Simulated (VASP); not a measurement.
```
WSe2
1.0
    1.65840    -2.87244     0.00000
    1.65840     2.87244     0.00000
    0.00000     0.00000    13.66646
W Se
2 4
Direct
  0.33333   0.66667   0.25000
  0.66667   0.33333   0.75000
  0.33333   0.66667   0.87175
  0.66667   0.33333   0.37175
  0.66667   0.33333   0.12825
  0.33333   0.66667   0.62825
```

Level of theory: r2SCAN meta-GGA, VASP's PBE PAW potentials (set 64) (plane waves; VASP). Run with 520 eV cut-off, 9×9×2 Γ-centred mesh, tetrahedra with Blöchl corrections, potentials W_sv Se.

The same run also computes the bands along a high-symmetry path of nine segments, with 6 k-points on each.

Q: The job: WSe₂ (2H layered), 6 atoms, r2SCAN, static run with bands along the path, 520 eV, 9×9×2 Γ-centred mesh. Roughly how much core time does it take on a busy server core?

A: About 20 core-minutes (one run on a shared machine, a rough figure). It had 24 irreducible k-points on the mesh besides those of the band path, 31 bands, up to 3532 plane waves and 28 electronic steps.

The compound is WSe2 in the 2H layered structure. It was relaxed first, which changed the volume by +8 %.
